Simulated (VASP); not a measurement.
Computed with PBE GGA, VASP's PBE PAW potentials (set 64) (plane waves; VASP 6.6.1).

VASP ran on this input.

INCAR:
```
SYSTEM = PbI2
PREC = Accurate
ENCUT = 400
EDIFF = 1E-7
NELM = 100
ALGO = Normal
LREAL = .FALSE.
LASPH = .TRUE.
ISMEAR = 0
SIGMA = 0.05
GGA = PE
LMAXMIX = 4
LWAVE = .FALSE.
LCHARG = .FALSE.
IBRION = 6
NFREE = 2
POTIM = 0.015
NSW = 1
ISIF = 2
LPHON_DISPERSION = .TRUE.
```

File QPOINTS:
```
k-points along high-symmetry lines
8
Line-mode
Cartesian
  0.000000   0.000000   0.000000 ! GAMMA
  0.106873  -0.061703   0.000000 ! M

  0.106873  -0.061703   0.000000 ! M
  0.142497   0.000000   0.000000 ! K

  0.142497   0.000000   0.000000 ! K
  0.000000   0.000000   0.000000 ! GAMMA

  0.000000   0.000000   0.000000 ! GAMMA
  0.000000   0.000000   0.065182 ! A

  0.000000   0.000000   0.065182 ! A
  0.106873  -0.061703   0.065182 ! L

  0.106873  -0.061703   0.065182 ! L
  0.142497   0.000000   0.065182 ! H

  0.142497   0.000000   0.065182 ! H
  0.000000   0.000000   0.065182 ! A

  0.106873  -0.061703   0.065182 ! L
  0.106873  -0.061703   0.000000 ! M

  0.142497   0.000000   0.065182 ! H
  0.142497   0.000000   0.000000 ! K
```

**KPOINTS**
```
K-points
0
Gamma
  2 2 2
```

File POSCAR:
```
PbI2
1
    4.6784413202    -8.1032984080     0.0000000000
    4.6784413202     8.1032984080     0.0000000000
    0.0000000000     0.0000000000    15.3416728674
Pb I
8 16
Direct
  0.0000000000   0.0000000000   0.0000000000
  0.0000000000   0.0000000000   0.5000000000
  0.0000000000   0.5000000000   0.0000000000
  0.0000000000   0.5000000000   0.5000000000
  0.5000000000   0.0000000000   0.0000000000
  0.5000000000   0.0000000000   0.5000000000
  0.5000000000   0.5000000000   0.0000000000
  0.5000000000   0.5000000000   0.5000000000
  0.1666665000   0.3333335000   0.1209641866
  0.1666665000   0.3333335000   0.6209641866
  0.1666665000   0.8333335000   0.1209641866
  0.1666665000   0.8333335000   0.6209641866
  0.6666665000   0.3333335000   0.1209641866
  0.6666665000   0.3333335000   0.6209641866
  0.6666665000   0.8333335000   0.1209641866
  0.6666665000   0.8333335000   0.6209641866
  0.3333335000   0.1666665000   0.3790358134
  0.3333335000   0.1666665000   0.8790358134
  0.3333335000   0.6666665000   0.3790358134
  0.3333335000   0.6666665000   0.8790358134
  0.8333335000   0.1666665000   0.3790358134
  0.8333335000   0.1666665000   0.8790358134
  0.8333335000   0.6666665000   0.3790358134
  0.8333335000   0.6666665000   0.8790358134
```

POTCAR, in this order: Pb_d I (PBE.64 set). Program: vasp_std.

The resulting files:

### OSZICAR
```
...
DAV:   3    -0.689255382713E+02   -0.13277E-04   -0.68615E-04  2336   0.934E-02    0.421E-02
DAV:   4    -0.689255276663E+02    0.10605E-04   -0.39361E-05  2236   0.256E-02    0.314E-02
DAV:   5    -0.689255193763E+02    0.82900E-05   -0.46110E-05  1910   0.502E-02    0.122E-02
DAV:   6    -0.689255212104E+02   -0.18342E-05   -0.18282E-05  2202   0.110E-02    0.931E-03
DAV:   7    -0.689255208680E+02    0.34247E-06   -0.18682E-06  2006   0.836E-03    0.348E-03
DAV:   8    -0.689255208796E+02   -0.11663E-07   -0.36428E-07  1834   0.340E-03
   2 F= -.68925521E+02 E0= -.68925521E+02  d E =-.343081E-15
       N       E                     dE             d eps       ncg     rms          rms(c)
DAV:   1    -0.689137668657E+02    0.11754E-01   -0.52713E+00  1768   0.284E+00    0.186E-01
DAV:   2    -0.689255258273E+02   -0.11759E-01   -0.12460E-01  2056   0.913E-01    0.109E-01
DAV:   3    -0.689255701555E+02   -0.44328E-04   -0.20789E-03  2266   0.152E-01    0.695E-02
DAV:   4    -0.689255359884E+02    0.34167E-04   -0.12945E-04  2154   0.543E-02    0.481E-02
DAV:   5    -0.689255156932E+02    0.20295E-04   -0.11936E-04  1948   0.800E-02    0.201E-02
DAV:   6    -0.689255205660E+02   -0.48729E-05   -0.52256E-05  1896   0.198E-02    0.860E-03
DAV:   7    -0.689255204241E+02    0.14200E-06   -0.35217E-06  2308   0.153E-02    0.348E-03
DAV:   8    -0.689255206484E+02   -0.22435E-06   -0.20744E-06  2096   0.806E-03    0.143E-03
DAV:   9    -0.689255207624E+02   -0.11403E-06   -0.53724E-07  1490   0.264E-03    0.816E-04
DAV:  10    -0.689255208147E+02   -0.52263E-07   -0.60254E-08  1000   0.174E-03
   3 F= -.68925521E+02 E0= -.68925521E+02  d E =-.342844E-15
       N       E                     dE             d eps       ncg     rms          rms(c)
DAV:   1    -0.689191454505E+02    0.63753E-02   -0.32466E+00  1160   0.265E+00    0.129E-01
DAV:   2    -0.689255617116E+02   -0.64163E-02   -0.67637E-02  1390   0.672E-01    0.765E-02
DAV:   3    -0.689256013780E+02   -0.39666E-04   -0.12681E-03  1562   0.117E-01    0.510E-02
DAV:   4    -0.689255759916E+02    0.25386E-04   -0.63989E-05  1466   0.338E-02    0.366E-02
DAV:   5    -0.689255422745E+02    0.33717E-04   -0.84291E-05  1292   0.648E-02    0.135E-02
DAV:   6    -0.689255423163E+02   -0.41826E-07   -0.47628E-05  1368   0.173E-02    0.136E-02
DAV:   7    -0.689255409323E+02    0.13840E-05   -0.35764E-06  1440   0.866E-03    0.773E-03
DAV:   8    -0.689255374023E+02    0.35300E-05   -0.15593E-06  1276   0.928E-03    0.471E-03
DAV:   9    -0.689255343980E+02    0.30043E-05   -0.50659E-06  1584   0.130E-02    0.183E-03
DAV:  10    -0.689255343823E+02    0.15778E-07   -0.37076E-06  1384   0.642E-03    0.192E-03
DAV:  11    -0.689255341105E+02    0.27178E-06   -0.41277E-07  1224   0.273E-03    0.275E-03
DAV:  12    -0.689255341641E+02   -0.53631E-07   -0.66256E-07  1144   0.345E-03
   4 F= -.68925534E+02 E0= -.68925534E+02  d E =-.340511E-15
       N       E                     dE             d eps       ncg     rms          rms(c)
DAV:   1    -0.689097983885E+02    0.15736E-01   -0.64848E+00  1152   0.365E+00    0.237E-01
DAV:   2    -0.689255062086E+02   -0.15708E-01   -0.16733E-01  1400   0.106E+00    0.132E-01
DAV:   3    -0.689256103681E+02   -0.10416E-03   -0.32308E-03  1488   0.178E-01    0.894E-02
DAV:   4    -0.689255621608E+02    0.48207E-04   -0.16475E-04  1464   0.501E-02    0.683E-02
DAV:   5    -0.689255269718E+02    0.35189E-04   -0.17321E-04  1288   0.827E-02    0.269E-02
DAV:   6    -0.689255338130E+02   -0.68412E-05   -0.74174E-05  1572   0.390E-02    0.264E-02
DAV:   7    -0.689255338394E+02   -0.26379E-07   -0.14966E-05  1448   0.174E-02    0.143E-02
DAV:   8    -0.689255347825E+02   -0.94312E-06   -0.14968E-06  1210   0.521E-03    0.166E-02
DAV:   9    -0.689255339569E+02    0.82564E-06   -0.49276E-06  1260   0.217E-02    0.672E-03
DAV:  10    -0.689255340612E+02   -0.10428E-06   -0.11761E-06  1320   0.408E-03    0.417E-03
DAV:  11    -0.689255340792E+02   -0.18084E-07   -0.14369E-07   816   0.150E-03
   5 F= -.68925534E+02 E0= -.68925534E+02  d E =-.342302E-15
       N       E                     dE             d eps       ncg     rms          rms(c)
DAV:   1    -0.689220512546E+02    0.34828E-02   -0.17951E+00  2352   0.189E+00    0.147E-01
DAV:   2    -0.689255827901E+02   -0.35315E-02   -0.37774E-02  2652   0.532E-01    0.726E-02
DAV:   3    -0.689256480684E+02   -0.65278E-04   -0.10825E-03  3192   0.112E-01    0.508E-02
DAV:   4    -0.689256378060E+02    0.10262E-04   -0.37016E-05  2804   0.188E-02    0.388E-02
DAV:   5    -0.689256297255E+02    0.80805E-05   -0.44790E-05  2624   0.258E-02    0.174E-02
DAV:   6    -0.689256313057E+02   -0.15802E-05   -0.13441E-05  2956   0.111E-02    0.168E-02
DAV:   7    -0.689256310132E+02    0.29252E-06   -0.22627E-06  2616   0.528E-03    0.894E-03
DAV:   8    -0.689256311575E+02   -0.14428E-06   -0.42209E-07  2234   0.258E-03    0.475E-03
DAV:   9    -0.689256310625E+02    0.94915E-07   -0.64038E-07  2384   0.341E-03
   6 F= -.68925631E+02 E0= -.68925631E+02  d E =-.465477E-15
       N       E                     dE             d eps       ncg     rms          rms(c)
DAV:   1    -0.689240434799E+02    0.15877E-02   -0.53984E-01  2416   0.101E+00    0.211E-01
DAV:   2    -0.689256294997E+02   -0.15860E-02   -0.16993E-02  2676   0.274E-01    0.616E-02
DAV:   3    -0.689256490699E+02   -0.19570E-04   -0.63445E-04  3432   0.932E-02    0.471E-02
DAV:   4    -0.689256280475E+02    0.21022E-04   -0.74031E-05  2948   0.335E-02    0.213E-02
DAV:   5    -0.689256309992E+02   -0.29517E-05   -0.30382E-05  2872   0.129E-02    0.622E-03
DAV:   6    -0.689256310649E+02   -0.65698E-07   -0.18557E-06  2638   0.598E-03    0.566E-03
DAV:   7    -0.689256311021E+02   -0.37257E-07   -0.31878E-07  2176   0.208E-03
   7 F= -.68925631E+02 E0= -.68925631E+02  d E =-.305691E-15
       N       E                     dE             d eps       ncg     rms          rms(c)
DAV:   1    -0.689246082111E+02    0.10229E-02   -0.36070E-01  1120   0.802E-01    0.152E-01
DAV:   2    -0.689255651723E+02   -0.95696E-03   -0.10239E-02  1322   0.180E-01    0.486E-02
DAV:   3    -0.689255876837E+02   -0.22511E-04   -0.40545E-04  1712   0.510E-02    0.328E-02
DAV:   4    -0.689255789855E+02    0.86982E-05   -0.17053E-05  1218   0.128E-02    0.196E-02
DAV:   5    -0.689255756636E+02    0.33219E-05   -0.11099E-05  1240   0.161E-02    0.497E-03
DAV:   6    -0.689255764400E+02   -0.77643E-06   -0.61281E-06  1426   0.756E-03    0.515E-03
DAV:   7    -0.689255765789E+02   -0.13889E-06   -0.60613E-07  1368   0.253E-03    0.490E-03
DAV:   8    -0.689255769414E+02   -0.36252E-06   -0.37705E-07   994   0.366E-03    0.324E-03
DAV:   9    -0.689255774761E+02   -0.53470E-06   -0.56822E-07  1136   0.469E-03    0.111E-03
DAV:  10    -0.689255777730E+02   -0.29689E-06   -0.33692E-07  1034   0.332E-03    0.188E-03
DAV:  11    -0.689255777384E+02    0.34597E-07   -0.15466E-07   824   0.111E-03
   8 F= -.68925578E+02 E0= -.68925578E+02  d E =-.586238E-15
       N       E                     dE             d eps       ncg     rms          rms(c)
DAV:   1    -0.689234993010E+02    0.20785E-02   -0.71991E-01  1112   0.104E+00    0.342E-01
DAV:   2    -0.689254930470E+02   -0.19937E-02   -0.22683E-02  1338   0.258E-01    0.101E-01
DAV:   3    -0.689255239079E+02   -0.30861E-04   -0.92524E-04  1626   0.769E-02    0.709E-02
DAV:   4    -0.689255047894E+02    0.19118E-04   -0.41866E-05  1312   0.131E-02    0.482E-02
DAV:   5    -0.689254914506E+02    0.13339E-04   -0.29871E-05  1226   0.130E-02    0.194E-02
DAV:   6    -0.689254927511E+02   -0.13005E-05   -0.16709E-05  1256   0.759E-03    0.110E-02
DAV:   7    -0.689254928506E+02   -0.99524E-07   -0.32811E-06  1042   0.352E-03    0.572E-03
DAV:   8    -0.689254932643E+02   -0.41373E-06   -0.76548E-07  1040   0.209E-03    0.753E-03
DAV:   9    -0.689254933551E+02   -0.90731E-07   -0.81832E-07  1026   0.218E-03
   9 F= -.68925493E+02 E0= -.68925493E+02  d E =-.213951E-15
```

OUTCAR:
```
------------------------ aborting loop because EDIFF is reached ----------------------------------------
  FORCE on cell =-STRESS in cart. coord.  units (eV):
  Direction    XX          YY          ZZ          XY          YZ          ZX
  --------------------------------------------------------------------------------------
  Total        0.0200678      0.0200678      0.3240967      0.0000000      0.0000000      0.0000000
  in kB        0.0276405      0.0276405      0.4463952      0.0000000      0.0000000      0.0000000
  external PRESSURE =       0.1672254 kB  Pullay stress =       0.0000000 kB
  volume of cell :     1163.23
      direct lattice vectors                 reciprocal lattice vectors
     4.678441320 -8.103298408  0.000000000     0.106873201 -0.061703269  0.000000000
     4.678441320  8.103298408  0.000000000     0.106873201  0.061703269  0.000000000
     0.000000000  0.000000000 15.341672867     0.000000000  0.000000000  0.065181940
 POSITION                                       TOTAL-FORCE (eV/Angst)
 -----------------------------------------------------------------------------------
      0.00000      0.00000      0.00000        -0.010285     -0.005938     -0.012222
      0.00000      0.00000      7.67084        -0.000137     -0.000079      0.000558
      2.33922      4.05165      0.00000        -0.000000      0.011876     -0.012222
      2.33922      4.05165      7.67084        -0.000000      0.000158      0.000558
      2.33922     -4.05165      0.00000        -0.000000     -0.000000     -0.001794
      2.33922     -4.05165      7.67084        -0.000000     -0.000000      0.000810
      4.67844      0.00000      0.00000         0.010285     -0.005938     -0.012222
      4.67844      0.00000      7.67084         0.000137     -0.000079      0.000558
      2.33922      1.35055      1.84079        -0.000000     -0.000000      0.040932
      2.33922      1.35055      9.52663        -0.000000     -0.000000      0.002747
      4.67844      5.40220      1.85579         0.000935     -0.000540      0.005024
      4.67844      5.40220      9.52663         0.000110     -0.000064      0.002613
      4.67844     -2.70110      1.85579        -0.000935     -0.000540      0.005024
      4.67844     -2.70110      9.52663        -0.000110     -0.000064      0.002613
      7.01766      1.35055      1.85579        -0.000000      0.001080      0.005024
      7.01766      1.35055      9.52663        -0.000000      0.000127      0.002613
      2.33922     -1.35055      5.81504        -0.000000      0.000244     -0.003471
      2.33922     -1.35055     13.48588        -0.000000     -0.001109     -0.003427
      4.67844      2.70110      5.81504        -0.000211     -0.000122     -0.003471
      4.67844      2.70110     13.48588         0.000960      0.000555     -0.003427
      4.67844     -5.40220      5.81504         0.000211     -0.000122     -0.003471
      4.67844     -5.40220     13.48588        -0.000960      0.000555     -0.003427
      7.01766     -1.35055      5.81504        -0.000000     -0.000000     -0.003146
      7.01766     -1.35055     13.48588        -0.000000     -0.000000     -0.006776
 -----------------------------------------------------------------------------------
    total drift:                                0.000000      0.000002     -0.000090
  FREE ENERGIE OF THE ION-ELECTRON SYSTEM (eV)
  ---------------------------------------------------
  free  energy   TOTEN  =       -68.9254933551 eV

  energy  without entropy=      -68.9254933551  energy(sigma->0) =      -68.92549336
```
(Selected blocks of OUTCAR.)

The cell is a supercell, built from PbI2 (1T layered).
